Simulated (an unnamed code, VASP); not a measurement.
# WS2: VASP beside the unnamed code, part 2 of 2

Aim: how closely do two programs agree when they are given the same cell, functional and k mesh? The cell is taken from a series of runs on this material, whose earlier steps may have relaxed, scaled, displaced or heated it; both programs get it as it stands.

VASP 6.6.1 and the unnamed code.

So far: Starting point; VASP: single point, HSE06.

## Step 3: unnamed code: single point, HSE06

Level of this step: the unnamed code beside VASP: Kohn-Sham DFT, plane waves, HSE06 (unnamed code).

The unnamed code runs on its PAW soft_1 files.

The same cell, functional and mesh now go to the unnamed code, which takes its cutoff from its data sets.

input.yaml reads:

```yaml
crystal:
  lattice:
    - [3.1572592609, 0.0, 0.0]
    - [-1.5786296304, 2.7342667263, 0.0]
    - [0.0, 0.0, 42.8]
  atoms:
    - { symbol: W, position: [0.3333333333, 0.6666666667, 0.4224636502] }
    - { symbol: S, position: [0.6666666667, 0.3333333333, 0.459259862] }
    - { symbol: S, position: [0.6666666667, 0.3333333333, 0.3856234056] }
    - { symbol: W, position: [0.0, 0.0, 0.5775363498] }
    - { symbol: S, position: [0.6666666667, 0.3333333333, 0.6143765944] }
    - { symbol: S, position: [0.6666666667, 0.3333333333, 0.540740138] }
  periodic: [true, true, false]
kpoints:
  mp_grid: { grid: [9, 9, 1] }
  band_path:
    path:
      - [0.0, 0.0, 0.0]
      - [0.5, 0.0, 0.0]
      - [0.3333333333, 0.3333333333, 0.0]
      - [0.1666666667, 0.1666666667, 0.0]
    npoints: 1
hamiltonian:
  xc: hse06
  pseudopotentials: { kind: paw, paw: { folder: soft_1 } }
scf:
  occupations: { method: fixed }
  n_extra_bands: 6
output:
  eigenvalues: true
  write_density: true
  write_potential: true
  elf: true
  volumetric_format: npy
```

The run is started by

```
> dft run input.yaml --threads 3 --pin off --max-ram 92160MiB --backend cuda --events-out ev --progress --plain --runs-dir out --devices 1 --max-vram 13GiB
```

Numbers of over 12 decimals in the logs are rounded to 6 here.

The log of the run:

```text
scf.n_extra_bands = 6 over 26 filled bands (N_el = 52.0): the run solves 32 bands
GPUs: using 1 of 1 available (devices: 1).
Engine: dft, x86_64-unknown-linux-gnu
Pseudopotentials: kind: paw
Pseudopotential: W, paw, valence charge 14, recommended cutoff 420 eV (normal), soft_1/W.paw
Pseudopotential: S, paw, valence charge 6, recommended cutoff 420 eV (normal), soft_1/S.paw
Functional definition: HSE06
  parameter a = 0.25
  parameter omega = 0.11/bohr
  exchange = pbe_x - a*pbe_x_sr(omega) + a*exact_x_sr(omega)
  correlation = pbe_c
davidson cushion auto → on  (no smearing: the cushion is to keep the highest requested band from converging to the state above it; pin scf.eigensolver.cushion to override)
device memory: the entry about to start is reckoned to put 2.5 GiB on a device that reports 52.9 GiB free (of which the cap on the GPU budget leaves the run 13.0 GiB)
GPU FFT provider: cuFFT
GPU libraries: cuBLAS 13.8.2, cuFFT 12.4.0, cuSOLVER 12.3.4
Crystal: 6 atoms, lattice volume = 369.483 Å³
Basis set: ecut = 420 eV, 7127 PW (Γ)
Bands: 32, of which v1, the nominal top of the filled ones, is band 26 counted from 1 (25 counted from 0)
Symmetry: 12 space group operations
Space group: P-3m1 (ITA 164), of the structure as read, at distance tolerance 7.2e-5 Å
k-points: 12 of 81
Non-local potential: W, projectors of the file, l = 0: 3, l = 1: 2, l = 2: 2, l = 3: 1
Non-local potential: S, projectors of the file, l = 0: 2, l = 1: 2, l = 2: 1
PAW form: soft (Blöchl's): semilocal exchange-correlation on the pseudo side does not see the compensation charge
PAW frozen core: W, regenerated for the run's functional, and the local potential with it (the file was generated under x = pbe(κ = 0.804, μ = 0.219515), c = pbe(β = 0.066725))
PAW frozen core: S, regenerated for the run's functional, and the local potential with it (the file was generated under x = pbe(κ = 0.804, μ = 0.219515), c = pbe(β = 0.066725))
PAW one-centre angular grid: W, 590 points (default); XC on 64 Gauss nodes
PAW one-centre angular grid: S, 110 points (default); XC on 64 Gauss nodes
Initial density: superposition of atomic densities (neutral atoms: chi_scale 0, normalization atom)
Initial wavefunctions: pseudopotential atomic-orbital guess
GPU buffer pool allocated for 165888 grid points (all kernels)
GPU transforms: local potential and band sums: pruned to the plane-wave sphere, on 24×24×288
Functional: x = pbe(κ = 0.804, μ = 0.219515), c = pbe(β = 0.066725), warm-up for x = pbe(κ = 0.804, μ = 0.219515) + 0.25 (exact − pbe) at short range (hse, ω = 0.207870 Å⁻¹), c = pbe(β = 0.066725); HSE06 as pw.x's `hse` composes it (authors' and Libxc's form: `xc: wpbeh`)
iter 1 solved again at ethr=5.38e-3 eV; its pass at ethr=1.00e-1 eV (dr2=2.80e0 eV) is discarded
SCF iter   1: F=—  HF=-24385.890053 eV  |F-HF|=—  |Δ(HF+E_count)|=         —  Δρ=2.61e-2  dr2=2.88e0  ethr=5.38e-3  ⟨swp⟩=4.4  Hψ=2276  notcnv=0
preconditioner: auto → none  [insulator: Δε(μ)=1.668 eV  Ē_g=8.783 eV  n_scr=26 (ndim 8)  ℏωp=11.6 eV  f_vac=0.682]
SCF iter   2: F=—  HF=-24385.140709 eV  |F-HF|=—  |Δ(HF+E_count)|=   7.49e-1  Δρ=1.22e-2  dr2=9.55e-1  ethr=5.38e-3  ⟨swp⟩=3.1  Hψ=1089  notcnv=0
SCF iter   3: F=—  HF=-24385.223858 eV  |F-HF|=—  |Δ(HF+E_count)|=   8.31e-2  Δρ=1.11e-2  dr2=1.43e0  ethr=1.84e-3  ⟨swp⟩=4.1  Hψ=1053  notcnv=0
iter 4 solved again at ethr=6.73e-5 eV; its pass at ethr=1.84e-3 eV (dr2=3.50e-2 eV) is discarded
SCF iter   4: F=—  HF=-24384.999043 eV  |F-HF|=—  |Δ(HF+E_count)|=   2.25e-1  Δρ=4.25e-3  dr2=3.54e-2  ethr=6.73e-5  ⟨swp⟩=4.1  Hψ=2010  notcnv=0
SCF iter   5: F=—  HF=-24385.010896 eV  |F-HF|=—  |Δ(HF+E_count)|=   1.19e-2  Δρ=1.84e-3  dr2=1.69e-1  ethr=6.73e-5  ⟨swp⟩=4.4  Hψ=1037  notcnv=0  defer=2  recentre
SCF iter   6: F=—  HF=-24384.995179 eV  |F-HF|=—  |Δ(HF+E_count)|=   1.57e-2  Δρ=4.95e-4  dr2=1.21e-3  ethr=6.73e-5  ⟨swp⟩=3.9  Hψ=983  notcnv=0
SCF iter   7: F=—  HF=-24384.995077 eV  |F-HF|=—  |Δ(HF+E_count)|=   1.01e-4  Δρ=2.43e-4  dr2=3.07e-4  ethr=2.34e-6  ⟨swp⟩=4.2  Hψ=1134  notcnv=0
SCF iter   8: F=-24384.995041 eV  HF=-24384.995055 eV  |F-HF|=1.37e-5  |Δ(HF+E_count)|=   2.24e-5  Δρ=5.74e-5  dr2=1.97e-5  ethr=5.91e-7  ⟨swp⟩=2.4  Hψ=859  notcnv=0
SCF 1 stopped early in 8 iterations: F = -24384.995041 eV  dr2 = 1.97e-5
  greatest PAW one-centre occupation: 0.999 electrons in one spin orbital (limit 2), on the W atom at site 3 (counted from 0), in its partial waves of l = 0
device memory: the entry about to start is reckoned to put 3.0 GiB (of the 3.2 GiB reckoned in all, the device holds 0.2 GiB already) on a device that reports 51.1 GiB free (of which the cap on the GPU budget leaves the run 12.8 GiB)
GPU FFT provider: cuFFT
GPU libraries: cuBLAS 13.8.2, cuFFT 12.4.0, cuSOLVER 12.3.4
Initial density: handed on by an earlier stage of this run
Initial wavefunctions: those handed on with the density
GPU buffer pool allocated for 165888 grid points (all kernels)
GPU transforms: local potential and band sums: pruned to the plane-wave sphere, on 24×24×288
Functional: x = pbe(κ = 0.804, μ = 0.219515) + 0.25 (exact − pbe) at short range (hse, ω = 0.207870 Å⁻¹), c = pbe(β = 0.066725); HSE06 as pw.x's `hse` composes it (authors' and Libxc's form: `xc: wpbeh`)
Exchange kernel: α = 0.2500, screened, ω = 0.2079 Å⁻¹, Wigner–Seitz truncation, v(0) = 1046.9238 eV·Å³, q-mesh 9×9×1, nearest image of the exchange supercell L = 28.42 Å, pair-density grid 15×15×180, without the augmentation charges, whose exchange is taken in its separable form by FFT convolution over the k-point mesh (sized by the pseudopotential files, 20×20×288 at the most), smooth part of the exact exchange by density-matrix convolution in up to 13.38 GiB of GPU memory as planned if the GPU has room (build and FFT work areas not counted)
Frozen-core exchange: fock
SCF iter   1: F=—  HF=-24388.960261 eV  |F-HF|=—  |Δ(HF+E_count)|=         —  Δρ=3.70e-3  dr2=8.58e-2  ethr=3.79e-7  ⟨swp⟩=8.8  Hψ=2369  notcnv=0
preconditioner: auto → none  [insulator: Δε(μ)=2.275 eV  Ē_g=9.857 eV  n_scr=26 (ndim 8)  ℏωp=11.6 eV  f_vac=0.686]
SCF iter   2: F=—  HF=-24388.937461 eV  |F-HF|=—  |Δ(HF+E_count)|=   2.28e-2  Δρ=6.67e-4  dr2=3.20e-3  ethr=3.79e-7  ⟨swp⟩=6.8  Hψ=1845  notcnv=0
SCF iter   3: F=—  HF=-24388.949985 eV  |F-HF|=—  |Δ(HF+E_count)|=   1.25e-2  Δρ=5.02e-4  dr2=1.04e-3  ethr=3.79e-7  ⟨swp⟩=4.8  Hψ=1529  notcnv=0
SCF iter   4: F=—  HF=-24388.949690 eV  |F-HF|=—  |Δ(HF+E_count)|=   2.95e-4  Δρ=7.09e-5  dr2=4.69e-5  ethr=3.79e-7  ⟨swp⟩=3.9  Hψ=1237  notcnv=0
SCF iter   5: F=—  HF=-24388.950132 eV  |F-HF|=—  |Δ(HF+E_count)|=   4.42e-4  Δρ=7.77e-5  dr2=2.15e-5  ethr=1.59e-8  ⟨swp⟩=5.1  Hψ=1577  notcnv=0
SCF iter   6: F=-24388.950125 eV  HF=-24388.950125 eV  |F-HF|=3.39e-7  |Δ(HF+E_count)|=   6.66e-6  Δρ=6.75e-6  dr2=9.51e-7  ethr=1.59e-8  ⟨swp⟩=3.1  Hψ=1136  notcnv=0
SCF 2 stopped early in 6 iterations: F = -24388.950125 eV  dr2 = 9.51e-7
  greatest PAW one-centre occupation: 1.000 electrons in one spin orbital (limit 2), on the W atom at site 3 (counted from 0), in its partial waves of l = 0
hybrid outer 1: dexx = +1.605e-2 eV, tail = 3.22e-5 eV
GPU FFT provider: cuFFT
GPU libraries: cuBLAS 13.8.2, cuFFT 12.4.0, cuSOLVER 12.3.4
GPU buffer pool allocated for 165888 grid points (all kernels)
GPU transforms: local potential and band sums: pruned to the plane-wave sphere, on 24×24×288
Exchange kernel: α = 0.2500, screened, ω = 0.2079 Å⁻¹, Wigner–Seitz truncation, v(0) = 1046.9238 eV·Å³, q-mesh 9×9×1, nearest image of the exchange supercell L = 28.42 Å, pair-density grid 15×15×180, without the augmentation charges, whose exchange is taken in its separable form by FFT convolution over the k-point mesh (sized by the pseudopotential files, 20×20×288 at the most), smooth part of the exact exchange by density-matrix convolution in up to 13.38 GiB of GPU memory as planned if the GPU has room (build and FFT work areas not counted)
Frozen-core exchange: fock
SCF iter   1: F=—  HF=-24388.950251 eV  |F-HF|=—  |Δ(HF+E_count)|=         —  Δρ=2.96e-5  dr2=1.29e-6  ethr=3.10e-7  ⟨swp⟩=3.1  Hψ=890  notcnv=0
preconditioner: auto → none  [insulator: Δε(μ)=2.238 eV  Ē_g=9.803 eV  n_scr=26 (ndim 8)  ℏωp=11.6 eV  f_vac=0.686]
SCF iter   2: F=—  HF=-24388.950251 eV  |F-HF|=—  |Δ(HF+E_count)|=   8.92e-7  Δρ=1.65e-5  dr2=4.24e-7  ethr=2.14e-9  ⟨swp⟩=4.8  Hψ=1224  notcnv=0
SCF iter   3: F=—  HF=-24388.950251 eV  |F-HF|=—  |Δ(HF+E_count)|=   1.26e-7  Δρ=7.22e-6  dr2=1.07e-7  ethr=7.25e-10  ⟨swp⟩=2.1  Hψ=854  notcnv=0
SCF iter   4: F=-24388.950251 eV  HF=-24388.950251 eV  |F-HF|=5.92e-9  |Δ(HF+E_count)|=   1.92e-8  Δρ=8.30e-7  dr2=1.64e-8  ethr=1.15e-10  ⟨swp⟩=3.9  Hψ=1091  notcnv=0
SCF 3 converged in 4 iterations: F = -24388.950251 eV  dr2 = 1.64e-8
hybrid outer 2: dexx = +1.761e-6 eV, tail = 4.71e-8 eV, Δε = 1.79e-3 eV (about 6.93e-5 eV left of the loop's levels)
device memory: the entry about to start is reckoned to put 1.5 GiB on a device that reports 64.7 GiB free (of which the cap on the GPU budget leaves the run 13.0 GiB)
NSCF: frozen V_eff on 4 k-points
WARN: The output density's exchange-correlation potential varies sharply where the density is thin. Do not read a vacuum level from v_tot or v_xc, or from such a field of the output density. On a cell that repeats whose density bears no net charge and no dipole along the vacuum's axis use v_es (v_loc + v_h of the components); under efield.dipole_correction with no amplitude use v_es + v_field, which holds any externa [...]
hybrid SCF converged: 2 outer / 10 inner (+8 warm-up), last move |dexx| = 1.76e-6 eV, tail = 4.71e-8 eV
Stability not checked: this state was not tested for a lower state beside it, because the functional holds exact exchange (a hybrid, or Hartree-Fock), whose exchange loop this test does not read (fock_operator; see scf.lower_state_search)
Free energy (F): -24388.950252 eV
Frozen-core exchange: fock
Harris-Foulkes:  -24388.950252 eV  (|F-HF|=5.92e-9)
Internal energy: -24388.950252 eV  (E = F + TS)
E sigma→0 (E₀):  -24388.950252 eV
Fermi energy:    -5.903412 eV
--- Per-component energies (eV) ---
  E_band       = -1335.642678
  E_kinetic    = 1263.737277
  E_local      = -191849.470166  (includes V_loc(G=0)·N_el)
  E_nonlocal   = 89.840046
  E_hartree    = 95200.011258
  E_xc         = -712.500617
  E_vxc        = -634.311561  (∫ρ·V_xc dr)
  E_exx        = -126.615233  (= α·E_x^exact, valence–valence)
  E_paw        = -19643.125966  (= ΣΔE_a)
  E_vpaw       = -352.214102  (= ΣTr[D̂ρ^β])
  E_aug_tail   = 0.000307  (compensation charges beyond the density's cutoff)
  E_ewald      = 91395.392914
  E_core_change = -6.220072  (= ΣΔE_core)
  E_smearing   = -0.000000  (= −TS)
  E_closure    = -0.000000  (closes the sum)
  Σ components = -24388.950252   (vs F -24388.950252, Δ=-7.28e-12)
--- Band table (eV; the first three rows and the last of 12) ---
  k-point 0: bands = [... 22 lower, -7.8758, -7.8758, -6.4659, -5.9034, -2.4406, -2.4406, -2.4044, -2.4044, ... 2 higher]
  k-point 1: bands = [... 22 lower, -7.8965, -7.5718, -6.5474, -6.1085, -2.9138, -2.7102, -2.5778, -2.5454, ... 2 higher]
  k-point 2: bands = [... 22 lower, -8.2456, -7.7981, -7.0296, -6.8358, -3.3998, -2.9957, -2.8513, -2.7979, ... 2 higher]
  k-point 11: bands = [... 22 lower, -9.1881, -8.7267, -6.0930, -6.0930, -3.6654, -3.6654, -2.0472, -2.0472, ... 2 higher]
  the weakly bound empty levels are not read free of the cell's end (exact_exchange)
```

Wall time 44 s (1 × NVIDIA H100 80GB HBM3 (shared by up to 6 runs) with 3 threads of AMD EPYC 7R13 (Zen 3), shared host); peak memory 1.9 GiB.

Reading the cycles: dr2 is the Hartree energy of the density residual (eV), the measure of convergence; HF is the Harris–Foulkes estimate of the energy, which meets the free energy F at convergence.

## Step 4: Comparison

Known differences besides the potentials themselves: exact exchange at q = 0 is treated differently, which shows on coarse meshes; VASP keeps PBE cores, the unnamed code makes them for the functional; fixed occupations in the unnamed code, narrow Gaussian smearing in VASP; the unnamed code cuts the interaction across the vacuum, VASP repeats the sheet with a dipole correction (LDIPOL); the data sets hold 52 valence electrons in the unnamed code (on its PAW soft_1 files) and 36 in VASP; the cutoff is 420 eV in the unnamed code and 400 eV in VASP; VASP takes a coarser grid for exact exchange (PRECFOCK = Fast). Total energies have different zeros and are not compared.

Both answers:

```
              quantity  unnamed  VASP  difference
gap on the k mesh (eV)   2.238  2.264      -0.026
```

A gap on the mesh is an upper bound, since the band edges may lie between its points; neither run holds spin-orbit coupling, which can move the band edges of a compound of W. Where the cell holds vacuum, a pressure given here is an average over it and none of the material.

## Step 5: Summary of results

```
difference in gap on the k mesh (single point, HSE06) : -0.026 eV
```

**Reading.** The difference in gap on the k mesh is -0.026 eV (single point, HSE06), within the 0.08 eV picked in this series as the mark of a large difference. The data sets hold unlike numbers of valence electrons (52 in the unnamed code and 36 in VASP), so part of the differences may come from the potentials. How closely two codes agree says nothing of how well the functional describes the real material.

[Lines on the potential files, build, host, timing and source positions are cut from VASP's logs without a mark.]

[Logs are printed without paths, hosts, clocks, repeated set-up lines and the standing remarks that a program may print on its own settings, such as how far it seeks lower states.]

[Hosts, paths, dates, database ids (printed as entryN), source tags and the programs' standing remarks are cut or masked in the printed files.]

[VASP runs that did not converge can be left out without a line of their own.]
